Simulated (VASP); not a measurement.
OSZICAR of a VASP run on ZnGeP₂ (space group I-42d):

OSZICAR:
```
       N       E                     dE             d eps       ncg     rms          rms(c)
DAV:   1     0.535394969911E+03    0.53539E+03   -0.24878E+04  3030   0.220E+03
DAV:   2     0.512024143401E+02   -0.48419E+03   -0.47170E+03  2588   0.595E+02
DAV:   3    -0.343977024361E+02   -0.85600E+02   -0.84118E+02  2920   0.165E+02
DAV:   4    -0.388264298758E+02   -0.44287E+01   -0.44147E+01  3138   0.435E+01
DAV:   5    -0.389180131265E+02   -0.91583E-01   -0.91489E-01  3109   0.637E+00    0.104E+01
DAV:   6    -0.377764611802E+02    0.11416E+01   -0.34882E+00  3455   0.359E+01    0.707E+00
DAV:   7    -0.377327827161E+02    0.43678E-01   -0.23058E+00  2893   0.786E+00    0.313E+00
DAV:   8    -0.377120604311E+02    0.20722E-01   -0.81572E-02  3183   0.200E+00    0.125E+00
DAV:   9    -0.377084322749E+02    0.36282E-02   -0.26930E-02  3501   0.154E+00    0.173E-01
DAV:  10    -0.377084034828E+02    0.28792E-04   -0.27982E-03  3183   0.654E-01    0.906E-02
DAV:  11    -0.377085300040E+02   -0.12652E-03   -0.55894E-04  3090   0.186E-01    0.532E-02
DAV:  12    -0.377085538971E+02   -0.23893E-04   -0.58087E-05  2999   0.842E-02    0.157E-02
DAV:  13    -0.377085596763E+02   -0.57792E-05   -0.13113E-05  2756   0.193E-02    0.427E-03
DAV:  14    -0.377085599966E+02   -0.32026E-06   -0.16489E-06  2145   0.154E-02
   1 F= -.37708560E+02 E0= -.37708560E+02  d E =-.403073E-12
```

Question: Which electronic solver shows in the log?

Answer: It is blocked Davidson (ALGO = Normal, or the opening steps of other solvers). The INCAR had ALGO = Normal.

Question: Can the final energy be trusted as converged?

Answer: Only as far as self-consistency goes, which was reached. The log can't show convergence with the plane-wave cutoff (300 eV here, which is low) or the k-mesh (6×6×6); that takes further runs. The loop stopped with EDIFF = 1E-6, NELM = 100 (PBEsol GGA, plane waves, VASP's PBE PAW potentials (set 64)).

The structure comes from a computed database's ZnGeP2 entry; how it stands against other phases isn't given here. The cell was not relaxed at this level.
